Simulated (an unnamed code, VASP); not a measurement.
# Cross-check of Al4Cl (Cl/Al(100)) between VASP and the unnamed code, part 2 of 2

Aim: how closely do two programs agree when they are given the same cell, functional and k mesh? The structure shown is the start of the unnamed-code relaxation below; VASP solves that cell, so the two are compared at the walk's first step.

VASP 6.6.1 and the unnamed code.

So far. Step 4 (Comparison): The forces differ by 9.3 meV/Å r.m.s., which is 0.6 % of the r.m.s. force of 1.457 eV/Å (both taken over all components). Where the cell holds vacuum, a pressure given here is an average over it and none of the material.

## (5) the unnamed code: relaxation, PBE

Level of this step: the unnamed code beside VASP: Kohn-Sham DFT, plane waves, PBE (unnamed code).

The two programs are compared at the cell with which this relaxation starts, whose forces are those of its first step. This pair takes another composition, Al8Cl, with 18 atoms.

The structure compared here is the start of the unnamed-code relaxation; VASP solves that cell, so the two are compared at the walk's first step.

The input, input.yaml:

```yaml
crystal:
  lattice:
    - [5.7275649276, 0.0, 0.0]
    - [0.0, 5.7275649276, 0.0]
    - [0.0, 0.0, 25.1699217993]
  atoms:
    - { symbol: Al, position: [0.25, 0.25, 0.3575696449] }
    - { symbol: Al, position: [0.0, 0.0, 0.438022815] }
    - { symbol: Al, position: [0.25, 0.25, 0.5178535077] }
    - { symbol: Al, position: [0.0, 0.0, 0.5993618206] }
    - { symbol: Al, position: [0.25, 0.75, 0.3575696449] }
    - { symbol: Al, position: [0.0, 0.5, 0.438022815] }
    - { symbol: Al, position: [0.25, 0.75, 0.5178535077] }
    - { symbol: Al, position: [0.0, 0.5, 0.5993618206] }
    - { symbol: Al, position: [0.75, 0.25, 0.3575696449] }
    - { symbol: Al, position: [0.5, 0.0, 0.438022815] }
    - { symbol: Al, position: [0.75, 0.25, 0.5178535077] }
    - { symbol: Al, position: [0.5, 0.0, 0.5993618206] }
    - { symbol: Al, position: [0.75, 0.75, 0.3575696449] }
    - { symbol: Al, position: [0.5, 0.5, 0.438022815] }
    - { symbol: Al, position: [0.75, 0.75, 0.5178535077] }
    - { symbol: Al, position: [0.5, 0.5, 0.5993618206] }
    - { symbol: Cl, position: [0.25, 0.25, 0.6424303551] }
    - { symbol: Cl, position: [0.75, 0.75, 0.6424303551] }
kpoints:
  mp_grid: { grid: [6, 6, 1] }
hamiltonian:
  xc: pbe
scf:
  occupations: { method: fermi_dirac, width: 0.1 }
  convergence: { dr2_threshold: 1.0e-08 }
efield:
  axis: 3
  dipole_correction: true
  ramp_position: 0.97
  ramp_width: 0.06
relax:
  f_tol: 0.02
  max_steps: 60
  constraints: [{ sites: [0, 1, 4, 5, 8, 9, 12, 13] }]
output:
  dos: { projected: true, e_range: [-8, 4] }
  write_potential: true
  write_density: true
  volumetric_format: npy
  elf: true
```

Run with:

```sh
> dft run input.yaml --threads 2 --pin off --max-ram 4096MiB --backend cpu --events-out ev --progress --plain --runs-dir out
```

Numbers of over 12 decimals in the logs are rounded to 6 here.

Log:

```text
[...]
Crystal: 18 atoms, lattice volume = 825.699 Å³
Basis set: ecut = 420 eV, 16193 PW (Γ), exchange–correlation on 80×80×360 points (8 copies of the dense FFT grid, shifted against one another)
Bands: 49, of which v1, the nominal top of the filled ones, is band 31 counted from 1 (30 counted from 0)
Symmetry: 16 space group operations
[...]
- { symbol: Al, position: [0.25, 0.75, 0.518350] }
    - { symbol: Al, position: [0, 0.5, 0.596888] }
[...]
- { symbol: Al, position: [0.75, 0.75, 0.357570] }
    - { symbol: Al, position: [0.5, 0.5, 0.438023] }
    - { symbol: Al, position: [0.75, 0.75, 0.517106] }
    - { symbol: Al, position: [0.5, 0.5, 0.596888] }
    - { symbol: Cl, position: [0.25, 0.25, 0.674223] }
    - { symbol: Cl, position: [0.75, 0.75, 0.674223] }
[key lines of the parts left out:]
SCF converged after 7 iterations
Free energy (F): -10758.151138 eV
Fermi energy:    -0.068385 eV
Dipole field:    D = -0.032575 V/Å  (p = -0.148644 e·Å, saw-weighted, corrected)
Work function:   Φ+ = 5.1368 eV   Φ− = 4.3169 eV
```

The job ended after 2 min (2 threads of Arm Neoverse V1, shared host; peak memory 1 GiB).

## (6) VASP: single point, PBE, start cell, pair 2

The same cell, functional, mesh and smearing now go to VASP, with its own data sets.

The input, INCAR:

```
SYSTEM = Al8Cl
PREC = Accurate
ENCUT = 400
EDIFF = 1E-06
NELM = 120
ISMEAR = -1
SIGMA = 0.1
LREAL = .FALSE.
ALGO = Normal
GGA = PE
NBANDS = 49
LORBIT = 11
LWAVE = .FALSE.
LCHARG = .FALSE.
ISIF = 2
LDIPOL = .TRUE.
IDIPOL = 3
DIPOL = 0.5 0.5 0.497
LVHAR = .TRUE.
LASPH = .TRUE.
GGA_COMPAT = .FALSE.
NELMDL = -8
KPAR = 4
```

The input, POSCAR:

```
Al8Cl
1.0
    5.7275649276      0.0000000000      0.0000000000
    0.0000000000      5.7275649276      0.0000000000
    0.0000000000      0.0000000000     25.1699217993
Al Cl
16 2
Direct
    0.2500000063      0.2500000063      0.3575696449
    0.0000000063      0.0000000063      0.4380228150
    0.2500000063      0.2500000063      0.5178534961
    0.0000000063      0.0000000063      0.5993618145
    0.2500000063      0.7500000063      0.3575696449
    0.0000000063      0.5000000063      0.4380228150
    0.2500000063      0.7500000063      0.5178534961
    0.0000000063      0.5000000063      0.5993618145
    0.7500000063      0.2500000063      0.3575696449
    0.5000000063      0.0000000063      0.4380228150
    0.7500000063      0.2500000063      0.5178534961
    0.5000000063      0.0000000063      0.5993618145
    0.7500000063      0.7500000063      0.3575696449
    0.5000000063      0.5000000063      0.4380228150
    0.7500000063      0.7500000063      0.5178534961
    0.5000000063      0.5000000063      0.5993618145
    0.2500000063      0.2500000063      0.6424303631
    0.7500000063      0.7500000063      0.6424303631
```

The input, KPOINTS:

```
Automatic mesh
0
Gamma
6 6 1
0 0 0
```

PAW data sets: Al and Cl (PBE family, release 64).

Run with:

```sh
> mpirun -np 4 vasp_std
```

Log:

```text
[banner, memory and clock lines left out]
running    4 mpi-ranks, on    1 nodes
[...]
|                                                                             |
|               ----> ADVICE to this user running VASP <----                  |
|                                                                             |
|     You have a (more or less) 'large supercell' and for larger cells it     |
|     might be more efficient to use real-space projection operators.         |
|     Therefore, try LREAL= Auto in the INCAR file.                           |
|     Mind: For very accurate calculation, you might also keep the            |
|     reciprocal projection scheme (i.e. LREAL=.FALSE.).                      |
|                                                                             |

 LDA part: xc-table for (Slater+PW92), standard interpolation
 POSCAR, INCAR and KPOINTS ok, starting setup
[...]
entering main loop
       N       E                     dE             d eps       ncg     rms          rms(c)
DAV:   1     0.271560639388E+03    0.27156E+03   -0.17007E+04   980   0.746E+02
DAV:   2    -0.255594762169E+02   -0.29712E+03   -0.28252E+03  1399   0.160E+02
DAV:   3    -0.617391553823E+02   -0.36180E+02   -0.35037E+02  1311   0.518E+01
DAV:   4    -0.633463160465E+02   -0.16072E+01   -0.15981E+01  1320   0.130E+01
[...]
DAV:  31    -0.588595438080E+02   -0.32125E-05   -0.98706E-08   751   0.883E-04    0.215E-04
DAV:  32    -0.588595458072E+02   -0.19992E-05   -0.67036E-08   775   0.572E-04    0.379E-04
DAV:  33    -0.588595462316E+02   -0.42437E-06   -0.18674E-08   722   0.334E-04
   1 F= -.58859546E+02 E0= -.58744326E+02  d E =-.230441E+00
```

OUTCAR, selected parts (step 6):

```text
  Total        8.5774607      8.5774607     11.7252397      0.0000000      0.0000000      0.0000000
  in kB       16.6436055     16.6436055     22.7515194      0.0000000      0.0000000      0.0000000
  external PRESSURE =      18.6795768 kB  Pullay stress =       0.0000000 kB

 POSITION                                       TOTAL-FORCE (eV/Angst)
 -----------------------------------------------------------------------------------
      1.43189      1.43189      9.00000         0.000000      0.000000     -0.071624
      0.00000      0.00000     11.02500         0.000000      0.000000     -0.055721
      1.43189      1.43189     13.03433         0.000000     -0.000000     -0.491797
      0.00000      0.00000     15.08589        -0.000000      0.000000     -2.312802
      1.43189      4.29567      9.00000         0.000000     -0.000000     -0.028283
      0.00000      2.86378     11.02500         0.000000     -0.000000     -0.055721
      1.43189      4.29567     13.03433         0.000000      0.000000      0.621732
      0.00000      2.86378     15.08589        -0.000000     -0.000000     -2.312802
      4.29567      1.43189      9.00000         0.000000     -0.000000     -0.028283
      2.86378      0.00000     11.02500         0.000000     -0.000000     -0.055721
      4.29567      1.43189     13.03433         0.000000      0.000000      0.621732
      2.86378      0.00000     15.08589        -0.000000     -0.000000     -2.312802
      4.29567      4.29567      9.00000         0.000000      0.000000     -0.071624
      2.86378      2.86378     11.02500         0.000000      0.000000     -0.055721
[...]
-----------------------------------------------------------------------------------
    total drift:                               -0.000049     -0.000049     -0.000398

  FREE ENERGIE OF THE ION-ELECTRON SYSTEM (eV)
  ---------------------------------------------------
  free  energy   TOTEN  =       -58.8595462316 eV

  energy  without entropy=      -58.6291056471  energy(sigma->0) =      -58.74432594

[... 3 further parts left out ...]
[key lines of the parts left out:]
E-fermi :   0.5347
```

## (7) Comparison

Forces on 7 of the 18 atoms, those with the largest forces and the largest differences (eV/Å; atoms numbered as in POSCAR):

```
atom       unnamed x, y, z          VASP x, y, z
 Al4  0.000, 0.000, -2.302  0.000, 0.000, -2.313
 Al7   0.000, 0.000, 0.623   0.000, 0.000, 0.622
 Al8  0.000, 0.000, -2.302  0.000, 0.000, -2.313
Al12  0.000, 0.000, -2.302  0.000, 0.000, -2.313
Al16  0.000, 0.000, -2.302  0.000, 0.000, -2.313
Cl17   0.000, 0.000, 4.685   0.000, 0.000, 4.707
Cl18   0.000, 0.000, 4.685   0.000, 0.000, 4.707
```

The forces differ by 5.2 meV/Å r.m.s., which is 0.5 % of the r.m.s. force of 1.114 eV/Å (both taken over all components). Where the cell holds vacuum, a pressure given here is an average over it and none of the material.

## (8) the unnamed code: relaxation, PBE

The two programs are compared at the cell with which this relaxation starts, whose forces are those of its first step. This pair takes another composition, Al16Cl, with 17 atoms.

The structure compared here is the start of the unnamed-code relaxation; VASP solves that cell, so the two are compared at the walk's first step.

Edit input.yaml of step 5 so:

```diff
@@ -23,3 +23,2 @@
     - { symbol: Cl, position: [0.25, 0.25, 0.6424303551] }
-    - { symbol: Cl, position: [0.75, 0.75, 0.6424303551] }
 kpoints:
```

Run with:

```sh
> dft run input.yaml --threads 2 --pin off --max-ram 4096MiB --backend cpu --events-out ev --progress --plain --runs-dir out
```

Log:

```text
[...]
Crystal: 17 atoms, lattice volume = 825.699 Å³
Basis set: ecut = 420 eV, 16193 PW (Γ), exchange–correlation on 80×80×360 points (8 copies of the dense FFT grid, shifted against one another)
Bands: 45, of which v1, the nominal top of the filled ones, is band 28 counted from 1 (27 counted from 0)
Symmetry: 8 space group operations
[...]
- { symbol: Al, position: [0.25, 0.75, 0.518190] }
    - { symbol: Al, position: [-0.00876801, 0.508768, 0.598671] }
[...]
- { symbol: Al, position: [0.75, 0.75, 0.357570] }
    - { symbol: Al, position: [0.5, 0.5, 0.438023] }
    - { symbol: Al, position: [0.75, 0.75, 0.514708] }
    - { symbol: Al, position: [0.508768, 0.508768, 0.598671] }
    - { symbol: Cl, position: [0.25, 0.25, 0.673254] }
[key lines of the parts left out:]
SCF converged after 6 iterations
Free energy (F): -9677.313613 eV
Fermi energy:    -0.232794 eV
Dipole field:    D = -0.018994 V/Å  (p = -0.086673 e·Å, saw-weighted, corrected)
Work function:   Φ+ = 4.7979 eV   Φ− = 4.3198 eV
```

The job ended after 1.9 min (2 threads of Arm Neoverse V1, shared host; peak memory 1 GiB).

## (9) VASP: single point, PBE, start cell, pair 3

The same cell, functional, mesh and smearing now go to VASP, with its own data sets.

Edit INCAR of step 6 so:

```diff
@@ -1,2 +1,2 @@
-SYSTEM = Al8Cl
+SYSTEM = Al16Cl
 PREC = Accurate
@@ -10,3 +10,3 @@
 GGA = PE
-NBANDS = 49
+NBANDS = 44
 LORBIT = 11
@@ -17,3 +17,3 @@
 IDIPOL = 3
-DIPOL = 0.5 0.5 0.497
+DIPOL = 0.5 0.5 0.488
 LVHAR = .TRUE.
```

The input, POSCAR:

```
Al16Cl
1.0
    5.7275649276      0.0000000000      0.0000000000
    0.0000000000      5.7275649276      0.0000000000
    0.0000000000      0.0000000000     25.1699217993
Al Cl
16 1
Direct
    0.2499999595      0.2499999595      0.3575696449
    1.0000000000      1.0000000000      0.4380228150
    0.2499999595      0.2499999595      0.5178534961
    1.0000000000      1.0000000000      0.5993618145
    0.2499999595      0.7499999595      0.3575696449
    1.0000000000      0.4999999190      0.4380228150
    0.2499999595      0.7499999595      0.5178534961
    1.0000000000      0.4999999190      0.5993618145
    0.7499999595      0.2499999595      0.3575696449
    0.4999999190      1.0000000000      0.4380228150
    0.7499999595      0.2499999595      0.5178534961
    0.4999999190      1.0000000000      0.5993618145
    0.7499999595      0.7499999595      0.3575696449
    0.4999999190      0.4999999190      0.4380228150
    0.7499999595      0.7499999595      0.5178534961
    0.4999999190      0.4999999190      0.5993618145
    0.2499999595      0.2499999595      0.6424303631
```

KPOINTS is that of step 6.

Run with:

```sh
> mpirun -np 4 vasp_std
```

Log:

```text
[banner, memory and clock lines left out]
running    4 mpi-ranks, on    1 nodes
[...]
[... a notice as in an earlier step ...]

 LDA part: xc-table for (Slater+PW92), standard interpolation
 POSCAR, INCAR and KPOINTS ok, starting setup
[...]
entering main loop
       N       E                     dE             d eps       ncg     rms          rms(c)
DAV:   1     0.203536213319E+03    0.20354E+03   -0.14444E+04   880   0.716E+02
DAV:   2    -0.360813862712E+02   -0.23962E+03   -0.23001E+03  1268   0.149E+02
DAV:   3    -0.598764423128E+02   -0.23795E+02   -0.23108E+02  1144   0.433E+01
DAV:   4    -0.610646778925E+02   -0.11882E+01   -0.11837E+01  1152   0.115E+01
[...]
DAV:  32    -0.576953647553E+02   -0.20023E-05   -0.12863E-07   684   0.119E-03    0.132E-03
DAV:  33    -0.576953664099E+02   -0.16546E-05   -0.82377E-08   616   0.907E-04    0.915E-04
DAV:  34    -0.576953668093E+02   -0.39936E-06   -0.32973E-08   656   0.606E-04
   1 F= -.57695367E+02 E0= -.57585199E+02  d E =-.220336E+00
```

Parts of OUTCAR (step 9):

```text
  Total        0.1690734      0.1690734      6.0013526      0.0000000      0.0000000      0.0000000
  in kB        0.3280680      0.3280680     11.6449552      0.0000000      0.0000000      0.0000000
  external PRESSURE =       4.1003637 kB  Pullay stress =       0.0000000 kB

 POSITION                                       TOTAL-FORCE (eV/Angst)
 -----------------------------------------------------------------------------------
      1.43189      1.43189      9.00000         0.000000      0.000000     -0.196685
      0.00000      0.00000     11.02500        -0.004384     -0.004384      0.016920
      1.43189      1.43189     13.03433         0.000000      0.000000     -0.302188
      0.00000      0.00000     15.08589        -1.401807     -1.401807     -1.099349
      1.43189      4.29567      9.00000         0.000000      0.000000     -0.022585
      0.00000      2.86378     11.02500        -0.004384      0.004384      0.016920
      1.43189      4.29567     13.03433         0.000000      0.000000      0.263875
      0.00000      2.86378     15.08589        -1.401807      1.401807     -1.099349
      4.29567      1.43189      9.00000         0.000000      0.000000     -0.022585
      2.86378      0.00000     11.02500         0.004384     -0.004384      0.016920
      4.29567      1.43189     13.03433         0.000000      0.000000      0.263875
      2.86378      0.00000     15.08589         1.401807     -1.401807     -1.099349
      4.29567      4.29567      9.00000         0.000000      0.000000      0.035369
      2.86378      2.86378     11.02500         0.004384      0.004384      0.016920
[...]
-----------------------------------------------------------------------------------
    total drift:                                0.000000      0.000000      0.000049

  FREE ENERGIE OF THE ION-ELECTRON SYSTEM (eV)
  ---------------------------------------------------
  free  energy   TOTEN  =       -57.6953668093 eV

  energy  without entropy=      -57.4750307376  energy(sigma->0) =      -57.58519877

[... 1 part as in an earlier step ...]

[... 2 further parts left out ...]
[key lines of the parts left out:]
E-fermi :   0.0960
```

## (10) Side by side

Forces on 7 of the 17 atoms, those with the largest forces and the largest differences (eV/Å; atoms numbered as in POSCAR):

```csv
atom,"unnamed code x, y, z","VASP x, y, z"
Al3,"0.000, 0.000, -0.303","0.000, 0.000, -0.302"
Al4,"-1.403, -1.403, -1.096","-1.402, -1.402, -1.099"
Al8,"-1.403, 1.403, -1.096","-1.402, 1.402, -1.099"
Al12,"1.403, -1.403, -1.096","1.402, -1.402, -1.099"
Al15,"0.000, 0.000, -0.272","0.000, 0.000, -0.276"
Al16,"1.403, 1.403, -1.096","1.402, 1.402, -1.099"
Cl17,"0.000, 0.000, 4.574","0.000, 0.000, 4.587"
```

The forces differ by 2.2 meV/Å r.m.s., which is 0.2 % of the r.m.s. force of 0.907 eV/Å (both taken over all components). Where the cell holds vacuum, a pressure given here is an average over it and none of the material.

## (11) Summary of results

| Property | Result |
| --- | --- |
| r.m.s. force difference (single point, PBE, start cell, pair 1) | 0.64 % of the r.m.s. force |
| r.m.s. force difference (single point, PBE, start cell, pair 2) | 0.47 % of the r.m.s. force |
| r.m.s. force difference (single point, PBE, start cell, pair 3) | 0.24 % of the r.m.s. force |

In words: The r.m.s. force difference is 0.64 % of the r.m.s. force (single point, PBE, start cell, pair 1), within the 3 % picked in this series as the mark of a large difference. 5 further pairs of this series are not shown here. Such differences can come from data sets, numerical settings and the points named under the comparisons, not from the functional's error against experiment.

[Lines on the potential files, build, host, timing and source positions are cut from VASP's logs without a mark.]

[Logs are printed without paths, hosts, clocks, repeated set-up lines and the standing remarks that a program may print on its own settings, such as how far it seeks lower states.]

[Hosts, paths, dates, database ids (printed as entryN), source tags and the programs' standing remarks are cut or masked in the printed files.]

[VASP runs that did not converge can be left out without a line of their own.]
